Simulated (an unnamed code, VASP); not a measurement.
# Cross-check of Ge (Ge(110)) between VASP and the unnamed code, part 2 of 2

Aim: how closely do two programs agree when they are given the same cell, functional and k mesh?

VASP 6.6.1 and the unnamed code.

So far: The starting structure; VASP: band structure, PBE.

### Step 3. The unnamed code: band structure, PBE

Level of this step: the unnamed code beside VASP: Kohn-Sham DFT, plane waves, PBE (unnamed code).

The unnamed code runs on its default PAW (the set named soft_2) files.

The same cell, functional, mesh and smearing now go to the unnamed code, which takes its cutoff from its data sets.

Input file input.yaml:

```yaml
crystal:
  lattice:
    - [4.2571635983, 0.0, 0.0]
    - [0.0, 6.020538498, 0.0]
    - [0.0, 0.0, 32.1126452076]
  atoms:
    - { symbol: Ge, position: [0.75, 0.3953045226, 0.7446951987] }
    - { symbol: Ge, position: [0.25, 0.6046954774, 0.7446951987] }
    - { symbol: Ge, position: [0.25, 0.8846347056, 0.6878452148] }
    - { symbol: Ge, position: [0.75, 0.1153652944, 0.6878452148] }
    - { symbol: Ge, position: [0.75, 0.3805628615, 0.6261999601] }
    - { symbol: Ge, position: [0.25, 0.6194371385, 0.6261999601] }
    - { symbol: Ge, position: [0.25, 0.8777052195, 0.5628771775] }
    - { symbol: Ge, position: [0.75, 0.1222947805, 0.5628771775] }
    - { symbol: Ge, position: [0.75, 0.3796495513, 0.5] }
    - { symbol: Ge, position: [0.25, 0.6203504487, 0.5] }
    - { symbol: Ge, position: [0.25, 0.8777052195, 0.4371228225] }
    - { symbol: Ge, position: [0.75, 0.1222947805, 0.4371228225] }
    - { symbol: Ge, position: [0.75, 0.3805628615, 0.3738000399] }
    - { symbol: Ge, position: [0.25, 0.6194371385, 0.3738000399] }
    - { symbol: Ge, position: [0.25, 0.8846347056, 0.3121547852] }
    - { symbol: Ge, position: [0.75, 0.1153652944, 0.3121547852] }
    - { symbol: Ge, position: [0.75, 0.3953045226, 0.2553048013] }
    - { symbol: Ge, position: [0.25, 0.6046954774, 0.2553048013] }
hamiltonian:
  xc: pbe
  pseudopotentials: { kind: paw }
kpoints:
  mp_grid: { grid: [6, 4, 1] }
  band_path:
    path:
      - [0.0, 0.0, 0.0]
      - [0.07692, 0.0, 0.0]
      - [0.15385, 0.0, 0.0]
      - [0.26923, 0.0, 0.0]
      - [0.34615, 0.0, 0.0]
      - [0.42308, 0.0, 0.0]
      - [0.5, 0.0, 0.0]
      - [0.5, 0.07692, 0.0]
      - [0.5, 0.19231, 0.0]
      - [0.5, 0.26923, 0.0]
      - [0.5, 0.34615, 0.0]
      - [0.5, 0.46154, 0.0]
      - [0.5, 0.5, 0.0]
      - [0.42308, 0.5, 0.0]
      - [0.30769, 0.5, 0.0]
      - [0.23077, 0.5, 0.0]
      - [0.11538, 0.5, 0.0]
      - [0.03846, 0.5, 0.0]
      - [0.0, 0.5, 0.0]
      - [0.0, 0.38462, 0.0]
      - [0.0, 0.30769, 0.0]
      - [0.0, 0.23077, 0.0]
      - [0.0, 0.11538, 0.0]
      - [0.0, 0.03846, 0.0]
      - [0.03846, 0.03846, 0.0]
      - [0.11538, 0.11538, 0.0]
      - [0.19231, 0.19231, 0.0]
      - [0.30769, 0.30769, 0.0]
      - [0.38462, 0.38462, 0.0]
      - [0.5, 0.5, 0.0]
    npoints: 1
scf:
  occupations: { method: gaussian, width: 0.03 }
  n_extra_bands: 15
efield:
  axis: 3
  dipole_correction: true
  ramp_width: 0.04
output:
  forces: true
  eigenvalues: true
```

Launch:

```
> dft run input.yaml --threads 8 --pin off --max-ram 18432MiB --backend cpu --events-out ev --progress --plain --runs-dir out
```

Numbers of over 12 decimals in the logs are rounded to 6 here.

What it wrote:

```text
scf.n_extra_bands = 15 over 126 filled bands (N_el = 252.0): the run solves 141 bands
Engine: dft, aarch64-unknown-linux-gnu
Pseudopotentials: kind: paw
Pseudopotential: Ge, paw, valence charge 14, recommended cutoff 420 eV (normal), Ge.paw
Functional definition: PBE
  parameter kappa = 0.804
  parameter beta = 0.066725
  exchange = pbe_x(kappa = kappa, mu = beta*pi^2/3)
  correlation = pbe_c(beta = beta)
Crystal: 18 atoms, lattice volume = 823.060 Å³
Basis set: ecut = 420 eV, 16025 PW (Γ), exchange–correlation on 60×90×432 points (8 copies of the dense FFT grid, shifted against one another)
Bands: 141, of which v1, the nominal top of the filled ones, is band 126 counted from 1 (125 counted from 0)
Symmetry: 4 space group operations
k-points: 12 of 24
Non-local potential: Ge, projectors of the file, l = 0: 2, l = 1: 2, l = 2: 3, l = 3: 1
PAW form: soft (Blöchl's): semilocal exchange-correlation on the pseudo side does not see the compensation charge
PAW one-centre angular grid: Ge, 590 points (default); XC on 64 Gauss nodes
Initial density: superposition of atomic densities (neutral atoms: chi_scale 0, normalization atom), corrected by the library's trained network
Initial wavefunctions: pseudopotential atomic-orbital guess
Functional: x = pbe(κ = 0.804, μ = 0.219515), c = pbe(β = 0.066725)
SCF iter   1: F=—  HF=-77305.616130 eV  |F-HF|=—  |Δ(HF+E_count)|=         —  Δρ=2.08e-3  dr2=8.99e-2  ethr=1.77e-3  p=0.000 e·Å  D=7.43e-14 V/Å  ΔV_dip=-0.00 eV  dr2_dipole=4.95e-9  V_vac-E_F(+/−)=4.44/4.44 eV  ⟨swp⟩=6.2  Hψ=5888  notcnv=0  defer=29
efield: sawtooth ramp at fractional position 0.9800 (placed from the atoms, in the widest stretch of the axis that holds none; the zero of the levels goes with the place), width 0.0400; the density the first Hamiltonian is built on has a dipole p = 0.000 e·Å; the dipole correction subtracts the counter field D = 7.43e-14 V/Å, which shifts the + side's vacuum level by -0.00 eV against the − side's; the planar-averaged density in the ramp window peaks in size at 2.8e-5 e/Å³
preconditioner: auto → LDOS  [insulator: Δε(μ)=0.044 eV  Ē_g=20.900 eV  σ=0.030 eV  W_gap=0.55  n_scr=168 (ndim 8)  ℏωp=20.5 eV  f_vac=0.438  D(μ)=6.33/eV (n_scr^D=22)  ε∞_Penn≈2.0  β→1.0]
SCF iter   2: F=—  HF=-77305.605024 eV  |F-HF|=—  |Δ(HF+E_count)|=   1.11e-2  Δρ=8.44e-4  dr2=1.22e-2  ethr=3.57e-5  p=0.000 e·Å  D=2.61e-6 V/Å  ΔV_dip=-0.00 eV  dr2_dipole=2.43e-7  V_vac-E_F(+/−)=4.54/4.54 eV  ⟨swp⟩=2.1  Hψ=2716  notcnv=0  defer=100
SCF iter   3: F=—  HF=-77305.603169 eV  |F-HF|=—  |Δ(HF+E_count)|=   1.85e-3  Δρ=3.02e-4  dr2=2.74e-3  ethr=4.83e-6  p=0.000 e·Å  D=2.02e-6 V/Å  ΔV_dip=-0.00 eV  dr2_dipole=7.01e-8  V_vac-E_F(+/−)=4.56/4.56 eV  ⟨swp⟩=2.1  Hψ=2538  notcnv=0  defer=100
SCF iter   4: F=—  HF=-77305.602892 eV  |F-HF|=—  |Δ(HF+E_count)|=   2.77e-4  Δρ=1.41e-4  dr2=4.63e-4  ethr=1.09e-6  p=0.000 e·Å  D=7.87e-7 V/Å  ΔV_dip=-0.00 eV  dr2_dipole=3.94e-9  V_vac-E_F(+/−)=4.57/4.57 eV  ⟨swp⟩=2.9  Hψ=3115  notcnv=0  defer=100
SCF iter   5: F=—  HF=-77305.602789 eV  |F-HF|=—  |Δ(HF+E_count)|=   1.03e-4  Δρ=3.38e-5  dr2=4.81e-5  ethr=1.84e-7  p=0.000 e·Å  D=4.54e-7 V/Å  ΔV_dip=-0.00 eV  dr2_dipole=1.39e-9  V_vac-E_F(+/−)=4.58/4.58 eV  ⟨swp⟩=3.0  Hψ=3265  notcnv=0  defer=100
SCF iter   6: F=—  HF=-77305.602548 eV  |F-HF|=—  |Δ(HF+E_count)|=   2.41e-4  Δρ=1.57e-5  dr2=6.28e-6  ethr=1.91e-8  p=0.000 e·Å  D=1.51e-7 V/Å  ΔV_dip=-0.00 eV  dr2_dipole=1.30e-10  V_vac-E_F(+/−)=4.58/4.58 eV  ⟨swp⟩=2.0  Hψ=1976  notcnv=0  defer=100
SCF iter   7: F=—  HF=-77305.602548 eV  |F-HF|=—  |Δ(HF+E_count)|=   5.78e-8  Δρ=6.20e-6  dr2=8.82e-7  ethr=2.49e-9  p=0.000 e·Å  D=3.06e-8 V/Å  ΔV_dip=-0.00 eV  dr2_dipole=1.23e-11  V_vac-E_F(+/−)=4.59/4.59 eV  ⟨swp⟩=2.0  Hψ=2441  notcnv=0  defer=100
SCF iter   8: F=—  HF=-77305.602548 eV  |F-HF|=—  |Δ(HF+E_count)|=   1.62e-7  Δρ=2.44e-6  dr2=1.81e-7  ethr=3.50e-10  p=0.000 e·Å  D=1.18e-8 V/Å  ΔV_dip=-0.00 eV  dr2_dipole=8.10e-13  V_vac-E_F(+/−)=4.59/4.59 eV  ⟨swp⟩=2.0  Hψ=1982  notcnv=0  defer=100
SCF iter   9: F=-77305.602549 eV  HF=-77305.602549 eV  |F-HF|=5.85e-9  |Δ(HF+E_count)|=   2.93e-8  Δρ=1.03e-6  dr2=2.08e-8  ethr=3.97e-11  p=0.000 e·Å  D=2.74e-9 V/Å  ΔV_dip=-0.00 eV  dr2_dipole=1.96e-13  V_vac-E_F(+/−)=4.59/4.59 eV  ⟨swp⟩=10.3  Hψ=6421  notcnv=0
SCF 1 converged in 9 iterations: F = -77305.602549 eV  dr2 = 2.08e-8
  greatest PAW one-centre occupation: 0.998 electrons in one spin orbital (limit 2), on the Ge atom at site 17 (counted from 0), in its partial waves of l = 2
NSCF: frozen V_eff on 30 k-points
efield: sawtooth ramp at fractional position 0.9800 (kept from the solve that this one continues, or follows in the run), width 0.0400; the density the first Hamiltonian is built on has a dipole p = 0.000 e·Å; the dipole correction subtracts the counter field D = 2.74e-9 V/Å, which shifts the + side's vacuum level by -0.00 eV against the − side's; the planar-averaged density in the ramp window peaks in size at 6.1e-6 e/Å³
SCF converged after 9 iterations
Free energy (F): -77305.602549 eV
Harris-Foulkes:  -77305.602549 eV  (|F-HF|=5.85e-9)
Internal energy: -77305.599520 eV  (E = F + TS)
E sigma→0 (E₀):  -77305.601034 eV
Entropy (-TS):   -0.003029 eV (-0.168 meV/atom)
Fermi energy:    1.912312 eV
Dipole field:    D = 0.000000 V/Å  (p = 0.000001 e·Å, saw-weighted, corrected)
Work function:   Φ+ = 4.5873 eV   Φ− = 4.5873 eV
Levels:          The Fermi level and band energies are counted from a zero that moves with the ramp; work functions are not
--- Per-component energies (eV) ---
  E_band       = -4312.384274
  E_kinetic    = 1977.889192
  E_local      = -283918.070490  (includes V_loc(G=0)·N_el)
  E_nonlocal   = 7510.794220
  E_hartree    = 138427.975955
  E_xc         = -1346.266860
  E_vxc        = -1143.114492  (∫ρ·V_xc dr)
  E_paw        = -36337.423554  (= ΣΔE_a)
  E_vpaw       = -5595.851593  (= ΣTr[D̂ρ^β])
  E_aug_tail   = 0.005399  (compensation charges beyond the density's cutoff)
  E_efield     = 0.000000  (sawtooth field / dipole correction)
  E_vefield    = 0.000000  (∫n·V_field dr)
  E_ewald      = 96379.496617
  E_smearing   = -0.003029  (= −TS)
  E_closure    = 0.000000  (closes the sum)
  Σ components = -77305.602549   (vs F -77305.602549, Δ=0.00e0)
--- Forces (eV/Å), atoms counted from 1 ---
  atom   1  Ge     0.00000000     0.01950482    -0.06442316
  atom   2  Ge     0.00000000    -0.01950482    -0.06442316
  atom   3  Ge     0.00000000     0.00578259     0.00489722
  atom   4  Ge     0.00000000    -0.00578259     0.00489722
  atom   5  Ge     0.00000000    -0.01976146    -0.01431844
  atom   6  Ge     0.00000000     0.01976146    -0.01431844
  atom   7  Ge     0.00000000     0.02841345    -0.01577410
  atom   8  Ge     0.00000000    -0.02841345    -0.01577410
  atom   9  Ge     0.00000000    -0.03991488    -0.00000017
  atom  10  Ge     0.00000000     0.03991488    -0.00000017
  atom  11  Ge     0.00000000     0.02841306     0.01577418
  atom  12  Ge     0.00000000    -0.02841306     0.01577418
  atom  13  Ge     0.00000000    -0.01976171     0.01431866
  atom  14  Ge     0.00000000     0.01976171     0.01431866
  atom  15  Ge     0.00000000     0.00578262    -0.00489722
  atom  16  Ge     0.00000000    -0.00578262    -0.00489722
  atom  17  Ge     0.00000000     0.01950488     0.06442305
  atom  18  Ge     0.00000000    -0.01950488     0.06442305
  max |Σ_I F_I| component: 2.76e-8 eV/Å
--- Band table (eV; the first three rows and the last of 12) ---
  k-point 0: bands = [... 122 lower, 1.1943, 1.4481, 1.6562, 2.0413, 2.0843, 2.4083, 2.4642, 2.5455, ... 11 higher]
  k-point 1: bands = [... 122 lower, 0.9998, 1.0474, 1.3993, 1.4909, 1.9982, 2.0994, 2.4849, 2.5311, ... 11 higher]
  k-point 2: bands = [... 122 lower, 0.5182, 0.5234, 0.9992, 1.2573, 1.3673, 1.7666, 2.2863, 2.3414, ... 11 higher]
  k-point 11: bands = [... 122 lower, 0.4483, 0.4483, 1.4336, 1.4336, 2.0512, 2.0512, 3.0738, 3.0738, ... 11 higher]
```

Run time: 95 s. Hardware: 8 threads of Arm Neoverse N1, shared host; peak memory 5.7 GiB; 12 min of CPU time.

The column dr2 measures how far the density is from self-consistency, as an energy; F and HF (Harris–Foulkes) agree once it is small.

### Step 4. Side by side

Known differences besides the PAW data sets themselves: the data sets hold 252 valence electrons in the unnamed code (default PAW (the set named soft_2) files) and 72 in VASP; the cutoff is 420 eV in the unnamed code and 320 eV in VASP (PREC = Normal, projectors in real space); VASP leaves aspherical gradient terms in its spheres out (LASPH is not set), the unnamed code keeps them. Total energies have different zeros and are not compared.

Both answers:

| quantity | unnamed code | VASP | difference |
| --- | --- | --- | --- |
| work function, lower of the two faces (eV) | 4.59 | 4.59 | 0.00 |
| work function, higher of the two faces (eV) | 4.59 | 4.59 | 0.00 |

At this near-relaxed geometry the largest component of a force difference is 58 meV/Å. Levels from 3 eV below to 2 eV above the Fermi level differ by 4 meV r.m.s. and 23 meV at most; each VASP level is matched to the nearest of the unnamed code, which flatters the figure a little.

### Step 5. Looking for the cause

The difference is large enough to ask for its cause, so further runs change the set-up of one program at a time, as the table lists.

| run | r.m.s. force difference (meV/Å) |
| --- | --- |
| as above | 18 |
| unnamed code's larger PAW set (cutoff 560 eV) | 18 |
| norm-conserving potentials (cutoff 1061 eV) | 17 |

Wall times of the further runs, in the table's order: the unnamed code 3 min and the unnamed code 6.6 min, on 8 threads of Arm Neoverse N1, shared host.

### Step 6. Results

| Property | Result |
| --- | --- |
| r.m.s. force difference (band structure, PBE) | 18 meV/Å |

**Reading.** The r.m.s. force difference is 18 meV/Å (band structure, PBE), beyond the 12 meV/Å picked in this series as the mark of a large difference. For band structure, PBE: no further run halves the r.m.s. force difference; only the unnamed code's side was varied, and the unnamed code's runs with other potentials lie closer to each other than to VASP, which for this quantity points to VASP's side; this was not tested here. How closely two codes agree says nothing of how well the functional describes the real material.

[Lines on the potential files, build, host, timing and source positions are cut from VASP's logs without a mark.]

[Logs are printed without paths, hosts, clocks, repeated set-up lines and the standing remarks that a program may print on its own settings, such as how far it seeks lower states.]

[Hosts, paths, dates, database ids (printed as entryN), source tags and the programs' standing remarks are cut or masked in the printed files.]
